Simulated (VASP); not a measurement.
OSZICAR of a VASP run on CsCl (CsCl type):

**OSZICAR**
```
       N       E                     dE             d eps       ncg     rms          rms(c)
DAV:   1     0.103214375997E+03    0.10321E+03   -0.67007E+03   480   0.112E+03
DAV:   2     0.168610639736E+01   -0.10153E+03   -0.95908E+02   756   0.189E+02
DAV:   3    -0.653923290183E+01   -0.82253E+01   -0.81912E+01   592   0.603E+01
DAV:   4    -0.664476957766E+01   -0.10554E+00   -0.10544E+00   580   0.823E+00
DAV:   5    -0.664626688544E+01   -0.14973E-02   -0.14971E-02   600   0.100E+00    0.253E+00
DAV:   6    -0.621531790903E+01    0.43095E+00   -0.72798E-01   564   0.455E+00    0.202E+00
DAV:   7    -0.616663138298E+01    0.48687E-01   -0.23627E-01   620   0.265E+00    0.121E+00
DAV:   8    -0.617533435763E+01   -0.87030E-02   -0.26979E-02   544   0.129E+00    0.184E-01
DAV:   9    -0.617741981778E+01   -0.20855E-02   -0.69281E-03   588   0.554E-01    0.144E-01
DAV:  10    -0.617778995536E+01   -0.37014E-03   -0.76424E-04   552   0.236E-01    0.132E-02
DAV:  11    -0.617782009245E+01   -0.30137E-04   -0.59764E-05   616   0.576E-02    0.840E-03
DAV:  12    -0.617782509953E+01   -0.50071E-05   -0.23045E-05   560   0.368E-02    0.485E-03
DAV:  13    -0.617782491648E+01    0.18305E-06   -0.44217E-07   412   0.573E-03
   1 F= -.61778249E+01 E0= -.61778249E+01  d E =-.617782E+01
```

**Question.** Which electronic solver shows in the log?

**Answer.** It is blocked Davidson (ALGO = Normal, or the opening steps of other solvers). The INCAR had ALGO = Normal.

**Question.** Can the final energy be trusted as converged?

**Answer.** The calculation finished and met its thresholds. It stopped with EDIFF = 1E-6, NELM = 100, NSW = 60 and EDIFFG = -0.01 after 1 ionic step (revPBE GGA, plane waves, VASP's PBE PAW potentials (set 64)).

The compound is CsCl in the CsCl type structure. It was relaxed first, which changed the volume by +17 %. The start is the result of an earlier pass.
